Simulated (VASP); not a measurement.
Level of theory: LDA (Ceperley-Alder, Perdew-Zunger), VASP's LDA PAW potentials (set 64) (plane waves; VASP 6.6.1).

The input files of a VASP run:

**KPOINTS**
```
Automatic
0
Gamma
 1 1 1
0 0 0
```

### POSCAR
```
Mn atom
1
   12.0000000000     0.0000000000     0.0000000000
    0.0000000000    12.5000000000     0.0000000000
    0.0000000000     0.0000000000    13.0000000000
Mn
1
Direct
  0.0000000000   0.0000000000   0.0000000000
```

### INCAR
```
NELM=200   ! most electronic steps
ALGO=All   ! all-band CG
ENCUT=520   ! plane-wave cut-off (eV)
SYSTEM=Mn atom
LASPH=T
NUPDOWN=5
LMAXMIX=4   ! l cut-off of mixed one-centre charges
LWAVE=F
ISYM=0
MAGMOM=5
ISPIN=2   ! spin-polarised
EDIFF=1E-6   ! SCF stop (eV)
SIGMA=0.01   ! width (eV)
ISMEAR=0   ! Gaussian
LREAL=F
LORBIT=10
LCHARG=F
PREC=Normal
```

POTCAR, in this order: Mn_pv (LDA.64 set). Program: vasp_gam. Read from the step before: WAVECAR.

What VASP printed:

**OSZICAR**
```
       N       E                     dE             d eps       ncg     rms           ort
SDA:   1    -0.460607961544E+01   -0.46061E+01    0.00000E+00    13   0.403E-07   0.000E+00
CGA:   2    -0.460607962826E+01   -0.12816E-07   -0.13058E-07    13   0.311E-08  -0.801E-09
   1 F= -.46060796E+01 E0= -.46060796E+01  d E =-.228624E-47  mag=     5.0000
```

### OUTCAR
```
------------------------ aborting loop because EDIFF is reached ----------------------------------------
  FORCE on cell =-STRESS in cart. coord.  units (eV):
  Direction    XX          YY          ZZ          XY          YZ          ZX
  --------------------------------------------------------------------------------------
  Total       -0.0079283     -0.0031142     -0.0072215     -0.0000025     -0.0000184      0.0000031
  in kB       -0.0065142     -0.0025588     -0.0059334     -0.0000020     -0.0000151      0.0000026
  external PRESSURE =      -0.0050021 kB  Pullay stress =       0.0000000 kB
  volume of cell :     1950.00
      direct lattice vectors                 reciprocal lattice vectors
    12.000000000  0.000000000  0.000000000     0.083333333  0.000000000  0.000000000
     0.000000000 12.500000000  0.000000000     0.000000000  0.080000000  0.000000000
     0.000000000  0.000000000 13.000000000     0.000000000  0.000000000  0.076923077
 POSITION                                       TOTAL-FORCE (eV/Angst)
 -----------------------------------------------------------------------------------
      0.00000      0.00000      0.00000        -0.000002     -0.000002      0.000000
 -----------------------------------------------------------------------------------
    total drift:                               -0.000002     -0.000002      0.000000
  FREE ENERGIE OF THE ION-ELECTRON SYSTEM (eV)
  ---------------------------------------------------
  free  energy   TOTEN  =        -4.6060796283 eV

  energy  without entropy=       -4.6060796283  energy(sigma->0) =       -4.60607963

 total charge

# of ion       s       p       d       tot
------------------------------------------
    1        0.556   5.970   4.642  11.168

 magnetization (x)

# of ion       s       p       d       tot
------------------------------------------
    1        0.052  -0.002   4.642   4.691
```
(Selected blocks of OUTCAR.)

OUTCAR:
```
 val. band max:       -4.5566199087   @ k =   0.0000   0.0000   0.0000

 cond. band min:      -4.2016094064   @ k =   0.0000   0.0000   0.0000


 Fermi energy:        -5.4377604926

 spin component 1

 k-point     1 :       0.0000    0.0000    0.0000
  band No.  band energies     occupation
      1     -55.7794      1.00000
      2     -55.7793      1.00000
      3     -55.7793      1.00000
      4      -8.2232      1.00000
      5      -8.2232      1.00000
      6      -8.2232      1.00000
      7      -8.2232      1.00000
      8      -8.2231      1.00000
      9      -5.5397      1.00000
     10      -1.5242      0.00000
     11      -1.5221      0.00000
     12      -1.5193      0.00000
     13      -0.1463      0.00000

 Fermi energy:        -4.4171025268

 spin component 2

 k-point     1 :       0.0000    0.0000    0.0000
  band No.  band energies     occupation
      1     -51.1288      1.00000
      2     -51.1288      1.00000
      3     -51.1288      1.00000
      4      -4.5566      1.00000
      5      -4.2016      0.00000
      6      -4.2016      0.00000
      7      -4.2016      0.00000
      8      -4.2016      0.00000
      9      -4.2015      0.00000
     10      -1.1417      0.00000
     11      -1.1379      0.00000
     12      -1.1328      0.00000
     13      -0.1050      0.00000
```

The levels are filled in order: five 3d electrons of one spin and a full 4s shell, the high-spin ground configuration of manganese.

The cell is a free atom in a box.
